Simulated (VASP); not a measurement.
Level of theory: HSE06 screened hybrid, VASP's PBE PAW potentials (set 64) (plane waves; VASP).

VASP ran on this input.

KPOINTS:
```
Automatic mesh
0
Gamma
1 1 1
0 0 0
```

### POSCAR
```
CaGa35N36
1
    4.8683178927    -8.4321738171     0.0000000000
    4.8683178927     8.4321738171     0.0000000000
    0.0000000000     0.0000000000    10.5562839806
Ga N Ca
35 36 1
Direct
  0.2220774151   0.1109203144   0.2505051803
  0.1099145042   0.2201811278   0.9998911818
  0.2220991908   0.1109435788   0.7488485184
  0.1079985212   0.2213217331   0.4994288316
  0.2169539069   0.4417668572   0.2472199563
  0.1098199128   0.5562548074   0.9999468896
  0.2215772522   0.4439273417   0.7552151293
  0.1079200922   0.5529693694   0.4992873750
  0.2221979692   0.7777791206   0.2505358842
  0.1110355412   0.8887250307   0.9996222733
  0.2221689360   0.7773052223   0.7488473939
  0.1109803091   0.8886628588   0.4994427669
  0.5548933314   0.1106846821   0.2511810025
  0.4435841744   0.2202006772   0.9998830407
  0.5554734839   0.1107786758   0.7492376460
  0.4463777546   0.2215000782   0.4995186871
  0.5575953634   0.4417564601   0.2474268241
  0.4442688849   0.5554050844   0.0002795609
  0.5553830308   0.4439624163   0.7552468223
  0.5578135836   0.7823114699   0.2474208472
  0.4436937087   0.8899712718   0.9999951193
  0.5554554795   0.7775331205   0.7551665492
  0.4465961655   0.8912142908   0.4994055766
  0.8889654217   0.1106944908   0.2510931614
  0.7777576893   0.2222043151   0.0003899231
  0.8885942424   0.1107968785   0.7491141063
  0.7774821164   0.2218760405   0.4985271466
  0.8889442887   0.4449694223   0.2511705431
  0.7794830167   0.5561651128   0.0000617184
  0.8885264389   0.4440904014   0.7491596970
  0.7775115716   0.5529304505   0.4993982648
  0.8888837389   0.7778094649   0.2505282421
  0.7796226349   0.8900197923   0.9998892191
  0.8885256073   0.7773535641   0.7489498930
  0.7776629173   0.8909122468   0.4994425711
  0.2222352498   0.1113774513   0.4388975212
  0.1096627974   0.2191057705   0.1864731284
  0.2218526614   0.1103723011   0.9369949057
  0.1111758174   0.2225201021   0.6887506202
  0.1951118137   0.4306826628   0.4294877170
  0.1096869890   0.5571648916   0.1865348893
  0.2193762357   0.4429708286   0.9434321997
  0.1110563607   0.5548779771   0.6887369301
  0.2223441060   0.7772787119   0.4389290801
  0.1110365267   0.8887947471   0.1882278150
  0.2219605122   0.7779675824   0.9369877386
  0.1109545947   0.8885658503   0.6875975604
  0.5548586288   0.1105869039   0.4388584074
  0.4426784192   0.2191750963   0.1865474606
  0.5562153515   0.1113498905   0.9373764376
  0.4446070778   0.2225059517   0.6889076246
  0.5678634292   0.4311417934   0.4298100276
  0.4441109463   0.5552802985   0.1909007984
  0.5567307135   0.4429961861   0.9434082438
  0.4440877079   0.5551746770   0.7122076416
  0.5680798807   0.8029525976   0.4298384604
  0.4428537280   0.8899916444   0.1866257384
  0.5568069839   0.7803022880   0.9433336759
  0.4446503518   0.8882818014   0.6888271980
  0.8885963222   0.1103340320   0.4387924406
  0.7776906611   0.2222034726   0.1888420431
  0.8885191064   0.1113893851   0.9372308800
  0.7776044218   0.2219618216   0.6873375178
  0.8885048260   0.4445719016   0.4388461464
  0.7803028893   0.5571158589   0.1866628876
  0.8884383044   0.4437087744   0.9373154149
  0.7768968592   0.5549926995   0.6888063983
  0.8881710741   0.7772102272   0.4389175529
  0.7804769813   0.8900216690   0.1865511979
  0.8893577507   0.7779349099   0.9370840877
  0.7770090680   0.8882766975   0.6887822575
  0.4432266567   0.5547737757   0.4968158129
```

### INCAR
```
NELECT  =  297.0
ISIF  =  0
LHFCALC  =  .TRUE.
SIGMA  =  0.05   ! width (eV)
GGA  =  PE   ! PBE
NELMIN  =  4
PREC  =  Normal
LWAVE  =  .FALSE.
PRECFOCK  =  Fast
LORBIT  =  10
NUPDOWN  =  1
ENCUT  =  400
LASPH  =  .TRUE.
ISYM  =  0
EDIFF  =  1E-5
SYSTEM  =  CaGa35N36
LREAL  =  Auto   ! projection in real space or not
ISPIN  =  2   ! spin-polarised
ISMEAR  =  0
HFSCREEN  =  0.2
LCHARG  =  .FALSE.
AEXX  =  0.25
LMAXMIX  =  4
NELM  =  50
MAGMOM  =  72*0.0139
ALGO  =  Normal   ! blocked Davidson
```

POTCAR, in this order: Ga N Ca_sv (PBE.64 set). Program: vasp_gam. Read from the step before: WAVECAR.

The resulting files:

File OSZICAR:
```
       N       E                     dE             d eps       ncg     rms          rms(c)
DAV:   1    -0.517520953784E+03   -0.51752E+03   -0.22563E+01   744   0.123E+01    0.953E+00
DAV:   2    -0.517683418518E+03   -0.16246E+00   -0.70538E-01   894   0.149E+00    0.651E+00
DAV:   3    -0.517635126176E+03    0.48292E-01   -0.23103E-02   858   0.413E-01    0.378E+00
DAV:   4    -0.517615425174E+03    0.19701E-01   -0.16050E-02   894   0.241E-01    0.214E+00
DAV:   5    -0.517609517929E+03    0.59072E-02   -0.40944E-03   948   0.121E-01    0.119E+00
DAV:   6    -0.517607390086E+03    0.21278E-02   -0.10139E-03   912   0.735E-02    0.662E-01
DAV:   7    -0.517606673892E+03    0.71619E-03   -0.33567E-04   942   0.450E-02    0.368E-01
DAV:   8    -0.517606441693E+03    0.23220E-03   -0.11247E-04   876   0.266E-02    0.204E-01
DAV:   9    -0.517606370301E+03    0.71392E-04   -0.36814E-05   666   0.145E-02    0.113E-01
DAV:  10    -0.517606350717E+03    0.19583E-04   -0.13650E-05   462   0.892E-03    0.618E-02
DAV:  11    -0.517606347054E+03    0.36638E-05   -0.60838E-06   516   0.494E-03
   1 F= -.51760635E+03 E0= -.51760635E+03  d E =-.206101E-11  mag=     1.0000
```

OUTCAR:
```
------------------------ aborting loop because EDIFF is reached ----------------------------------------
  volume of cell :      866.68
      direct lattice vectors                 reciprocal lattice vectors
     4.868317893 -8.432173817  0.000000000     0.102704879 -0.059296690  0.000000000
     4.868317893  8.432173817  0.000000000     0.102704879  0.059296690  0.000000000
     0.000000000  0.000000000 10.556283981     0.000000000  0.000000000  0.094730305
  FREE ENERGIE OF THE ION-ELECTRON SYSTEM (eV)
  ---------------------------------------------------
  free  energy   TOTEN  =      -517.6063470537 eV

  energy  without entropy=     -517.6063470537  energy(sigma->0) =     -517.60634705

  exchange ACFDT corr.  =         0.00000000  see jH, gK, PRB 81, 115126

 total charge

# of ion       s       p       d       tot
------------------------------------------
    1        1.024   1.407   0.386   2.817
    2        1.027   1.426   0.396   2.849
    3        1.024   1.408   0.388   2.820
    4        1.034   1.457   0.409   2.900
    5        1.026   1.426   0.400   2.851
    6        1.027   1.426   0.396   2.849
    7        1.027   1.430   0.400   2.856
    8        1.034   1.456   0.408   2.898
    9        1.024   1.406   0.386   2.817
   10        1.024   1.402   0.385   2.811
   11        1.024   1.408   0.387   2.820
   12        1.024   1.402   0.386   2.812
   13        1.023   1.401   0.384   2.809
   14        1.027   1.426   0.395   2.848
   15        1.024   1.406   0.387   2.818
   16        1.034   1.456   0.408   2.899
   17        1.026   1.426   0.400   2.851
   18        1.014   1.368   0.373   2.755
   19        1.027   1.430   0.400   2.857
   20        1.025   1.425   0.399   2.850
   21        1.027   1.425   0.395   2.848
   22        1.027   1.430   0.400   2.857
   23        1.034   1.456   0.408   2.898
   24        1.023   1.401   0.385   2.809
   25        1.023   1.400   0.384   2.807
   26        1.025   1.407   0.387   2.819
   27        1.021   1.399   0.384   2.804
   28        1.023   1.401   0.384   2.808
   29        1.027   1.425   0.395   2.848
   30        1.024   1.407   0.387   2.818
   31        1.034   1.456   0.408   2.899
   32        1.024   1.406   0.386   2.817
   33        1.027   1.425   0.395   2.848
   34        1.024   1.408   0.388   2.820
   35        1.034   1.457   0.409   2.900
   36        1.237   2.450   0.000   3.687
   37        1.236   2.463   0.000   3.699
   38        1.236   2.457   0.000   3.693
   39        1.237   2.451   0.000   3.689
   40        1.238   2.496   0.000   3.734
   41        1.236   2.463   0.000   3.699
   42        1.237   2.462   0.000   3.699
   43        1.237   2.451   0.000   3.688
   44        1.237   2.450   0.000   3.686
   45        1.237   2.454   0.000   3.691
   46        1.236   2.457   0.000   3.693
   47        1.237   2.456   0.000   3.693
   48        1.239   2.468   0.000   3.707
   49        1.236   2.463   0.000   3.699
   50        1.237   2.459   0.000   3.695
   51        1.237   2.451   0.000   3.688
   52        1.238   2.495   0.000   3.733
   53        1.238   2.435   0.000   3.673
   54        1.237   2.463   0.000   3.700
   55        1.233   2.491   0.000   3.724
   56        1.238   2.495   0.000   3.734
   57        1.236   2.463   0.000   3.699
   58        1.237   2.462   0.000   3.699
   59        1.237   2.451   0.000   3.688
   60        1.239   2.468   0.000   3.706
   61        1.236   2.451   0.000   3.687
   62        1.237   2.458   0.000   3.695
   63        1.236   2.455   0.000   3.692
   64        1.239   2.468   0.000   3.707
   65        1.236   2.463   0.000   3.699
   66        1.237   2.458   0.000   3.695
   67        1.237   2.451   0.000   3.688
   68        1.237   2.450   0.000   3.686
   69        1.236   2.463   0.000   3.699
   70        1.236   2.457   0.000   3.693
   71        1.237   2.451   0.000   3.688
   72        2.070   5.905   0.414   8.389
--------------------------------------------------
tot         82.521 144.200  14.183 240.903

 magnetization (x)

# of ion       s       p       d       tot
------------------------------------------
    1        0.009  -0.001  -0.000   0.008
    2        0.008  -0.001  -0.000   0.007
    3        0.009  -0.001  -0.000   0.008
    4        0.007   0.000  -0.000   0.007
    5        0.008  -0.000  -0.000   0.008
    6        0.008  -0.001  -0.000   0.007
    7        0.009  -0.000  -0.000   0.008
    8        0.007   0.000  -0.000   0.007
    9        0.009  -0.001  -0.000   0.008
   10        0.010  -0.001  -0.000   0.009
   11        0.009  -0.001  -0.000   0.008
   12        0.008  -0.001  -0.000   0.007
   13        0.009  -0.001  -0.000   0.009
...
```
(Selected blocks of OUTCAR.)

**OUTCAR**
```
 val. band max:        4.4390784467   @ k =   0.0000   0.0000   0.0000

 cond. band min:       4.8042986549   @ k =   0.0000   0.0000   0.0000


 Fermi energy:         4.8215514040

 spin component 1

 k-point     1 :       0.0000    0.0000    0.0000
  band No.  band energies     occupation
      1     -38.2420      1.00000
      2     -18.1802      1.00000
      3     -18.1796      1.00000
      4     -18.1233      1.00000
      5     -15.2148      1.00000
      6     -14.2879      1.00000
      7     -14.2700      1.00000
      8     -13.9196      1.00000
      9     -13.9104      1.00000
     10     -13.9099      1.00000
     11     -13.8284      1.00000
     12     -13.8278      1.00000
     13     -13.6519      1.00000
     14     -13.2168      1.00000
     15     -13.2039      1.00000
     16     -13.2003      1.00000
     17     -13.1991      1.00000
     18     -13.1906      1.00000
     19     -13.1904      1.00000
     20     -13.1654      1.00000
     21     -13.1652      1.00000
     22     -13.0192      1.00000
     23     -13.0175      1.00000
     24     -12.9913      1.00000
     25     -12.8814      1.00000
     26     -12.6410      1.00000
     27     -12.4722      1.00000
     28     -12.4719      1.00000
     29     -12.4303      1.00000
     30     -12.3894      1.00000
     31     -12.3720      1.00000
     32     -12.3029      1.00000
     33     -12.2982      1.00000
     34     -12.2970      1.00000
     35     -12.2843      1.00000
     36     -12.2834      1.00000
     37     -11.9665      1.00000
     38     -11.7756      1.00000
     39     -11.7722      1.00000
     40     -11.7568      1.00000
     41      -5.3802      1.00000
     42      -4.6283      1.00000
     43      -4.5664      1.00000
     44      -4.5657      1.00000
     45      -4.5071      1.00000
     46      -4.3806      1.00000
     47      -4.3783      1.00000
     48      -4.3780      1.00000
     49      -4.3541      1.00000
...
```

The cell is charged, with a uniform compensating background. The supercell is sampled at Γ alone, which is coarse: total energies, pressure and levels can be off, energies of defects by several tenths of an eV.

The cell is a supercell with a defect, built from GaN (wurtzite): Ca_Ga, charge -2. Ca on a Ga site is a single acceptor, so the second extra electron isn't bound to the defect: it fills a conduction-band state spread over the whole cell, as the small, even site moments show. The printed "val. band max" is this electron's level, and its distance to the "cond. band min" is a splitting between the two spins, not the band gap of GaN. The cell's shape comes from a PBE relaxation.
